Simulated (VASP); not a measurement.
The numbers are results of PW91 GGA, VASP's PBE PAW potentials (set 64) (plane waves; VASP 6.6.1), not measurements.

VASP input:

### KPOINTS
```
Automatic mesh
0
gamma
  5 5 5
0 0 0
```

File POSCAR:
```
K2S
1.0
  0.0000000000   3.7190080670   3.7190080670
  3.7190080670   0.0000000000   3.7190080670
  3.7190080670   3.7190080670   0.0000000000
K S
2 1
Cart
  1.8595040335   1.8595040335   1.8595040335
  5.5785121005   5.5785121005   5.5785121005
  0.0000000000   3.7190080670   3.7190080670
```

### INCAR
```
ALGO=Normal
EDIFF=1E-6
EDIFFG=-0.02
ENCUT=520
GGA=91
IBRION=2
ISIF=3
ISMEAR=0
LASPH=T
LCHARG=F
LREAL=F
LWAVE=F
NELM=100
NSW=60
PREC=Accurate
SIGMA=0.05
SYSTEM=K2S
```

POTCAR, in this order: K_sv S (PBE.64 set). Program: vasp_std.

Output of the run:

File OSZICAR:
```
       N       E                     dE             d eps       ncg     rms          rms(c)
DAV:   1     0.155433220697E+03    0.15543E+03   -0.11016E+04   320   0.128E+03
DAV:   2     0.111497507580E+01   -0.15432E+03   -0.15304E+03   376   0.337E+02
DAV:   3    -0.107065380491E+02   -0.11822E+02   -0.11805E+02   592   0.716E+01
DAV:   4    -0.109776605686E+02   -0.27112E+00   -0.27107E+00   456   0.105E+01
DAV:   5    -0.109893915881E+02   -0.11731E-01   -0.11731E-01   528   0.135E+00    0.528E+00
DAV:   6    -0.958631930616E+01    0.14031E+01   -0.43055E+00   376   0.874E+00    0.466E+00
DAV:   7    -0.950506319686E+01    0.81256E-01   -0.11142E+00   400   0.387E+00    0.369E+00
DAV:   8    -0.952054802134E+01   -0.15485E-01   -0.23766E-01   352   0.212E+00    0.549E-01
DAV:   9    -0.951441195186E+01    0.61361E-02   -0.68001E-02   416   0.901E-01    0.502E-01
DAV:  10    -0.951939916231E+01   -0.49872E-02   -0.69811E-03   352   0.401E-01    0.980E-02
DAV:  11    -0.951978926881E+01   -0.39011E-03   -0.20670E-03   440   0.166E-01    0.416E-02
DAV:  12    -0.952007288624E+01   -0.28362E-03   -0.10656E-03   360   0.125E-01    0.523E-02
DAV:  13    -0.952006561414E+01    0.72721E-05   -0.56799E-05   440   0.273E-02    0.219E-02
DAV:  14    -0.952006413638E+01    0.14778E-05   -0.17124E-05   304   0.141E-02    0.257E-03
DAV:  15    -0.952006419679E+01   -0.60411E-07   -0.47453E-07   360   0.423E-03
   1 F= -.95200642E+01 E0= -.95200642E+01  d E =-.952006E+01
       N       E                     dE             d eps       ncg     rms          rms(c)
DAV:   1    -0.952358469472E+01   -0.35206E-02   -0.82485E-02   416   0.278E+00    0.415E-01
DAV:   2    -0.952110727145E+01    0.24774E-02   -0.81893E-03   488   0.771E-01    0.160E-01
DAV:   3    -0.952037701073E+01    0.73026E-03   -0.20777E-03   584   0.366E-01    0.132E-01
DAV:   4    -0.952038656355E+01   -0.95528E-05   -0.10918E-04   592   0.469E-02    0.641E-02
DAV:   5    -0.952038708157E+01   -0.51802E-06   -0.12664E-04   608   0.593E-02    0.122E-02
DAV:   6    -0.952038645907E+01    0.62250E-06   -0.16447E-06   312   0.992E-03
   2 F= -.95203865E+01 E0= -.95203865E+01  d E =-.322262E-03
```

**OUTCAR**
```
------------------------ aborting loop because EDIFF is reached ----------------------------------------
  FORCE on cell =-STRESS in cart. coord.  units (eV):
  Direction    XX          YY          ZZ          XY          YZ          ZX
  --------------------------------------------------------------------------------------
  Total        0.0328761      0.0328761      0.0328761     -0.0000000      0.0000000     -0.0000000
  in kB        0.5095991      0.5095991      0.5095991     -0.0000000      0.0000000     -0.0000000
  external PRESSURE =       0.5095991 kB  Pullay stress =       0.0000000 kB
  volume of cell :      103.36
      direct lattice vectors                 reciprocal lattice vectors
     0.000000000  3.724866099  3.724866099    -0.134233013  0.134233013  0.134233013
     3.724866099  0.000000000  3.724866099     0.134233013 -0.134233013  0.134233013
     3.724866099  3.724866099 -0.000000000     0.134233013  0.134233013 -0.134233013
  FREE ENERGIE OF THE ION-ELECTRON SYSTEM (eV)
  ---------------------------------------------------
  free  energy   TOTEN  =        -9.5203864591 eV

  energy  without entropy=       -9.5203864591  energy(sigma->0) =       -9.52038646

 reached required accuracy - stopping structural energy minimisation
```
(Selected blocks of OUTCAR.)

### CONTCAR
```
K2S
   1.00000000000000
     0.0000000000000000    3.7248660992892542    3.7248660992892542
     3.7248660992892542    0.0000000000000000    3.7248660992892542
     3.7248660992892542    3.7248660992892542   -0.0000000000000000
  K               S
     2     1
Direct
     0.2500000000000000    0.2500000000000000    0.2500000000000000
     0.7500000000000000    0.7500000000000000    0.7500000000000000
     0.0000000000000000    1.0000000000000000    0.0000000000000000
```

**OUTCAR**
```
 val. band max:       -0.4616146506   @ k =  -0.4000   0.4000   0.0000

 cond. band min:       1.9056721111   @ k =   0.0000   0.0000   0.0000


 Fermi energy:        -0.1859299725

 k-point     1 :       0.0000    0.0000    0.0000
  band No.  band energies     occupation
      1     -29.6649      2.00000
      2     -29.5880      2.00000
      3     -13.3102      2.00000
      4     -13.3102      2.00000
      5     -13.3102      2.00000
      6     -13.0850      2.00000
      7     -13.0850      2.00000
      8     -13.0850      2.00000
      9     -10.0344      2.00000
     10      -0.6330      2.00000
     11      -0.6330      2.00000
     12      -0.6330      2.00000
     13       1.9057      0.00000
     14       5.0015      0.00000
     15       5.0015      0.00000
     16       6.9644      0.00000

 k-point     2 :       0.2000    0.0000    0.0000
  band No.  band energies     occupation
      1     -29.6573      2.00000
      2     -29.5951      2.00000
      3     -13.3021      2.00000
      4     -13.2913      2.00000
      5     -13.2913      2.00000
      6     -13.1380      2.00000
      7     -13.1090      2.00000
      8     -13.1090      2.00000
      9      -9.9680      2.00000
     10      -0.8556      2.00000
     11      -0.5918      2.00000
     12      -0.5918      2.00000
     13       2.6358      0.00000
     14       5.0631      0.00000
     15       5.0631      0.00000
     16       6.2456      0.00000

 k-point     3 :       0.4000    0.0000    0.0000
  band No.  band energies     occupation
      1     -29.6376      2.00000
      2     -29.6138      2.00000
      3     -13.2948      2.00000
      4     -13.2394      2.00000
      5     -13.2394      2.00000
      6     -13.2127      2.00000
      7     -13.1693      2.00000
      8     -13.1693      2.00000
      9      -9.8678      2.00000
     10      -1.0390      2.00000
     11      -0.5247      2.00000
     12      -0.5247      2.00000
     13       3.8187      0.00000
...
```

The compound is K2S in the antifluorite structure. This run relaxes it. Symmetry was kept, so distortions that lower it aren't found. The start is the result of an earlier pass.
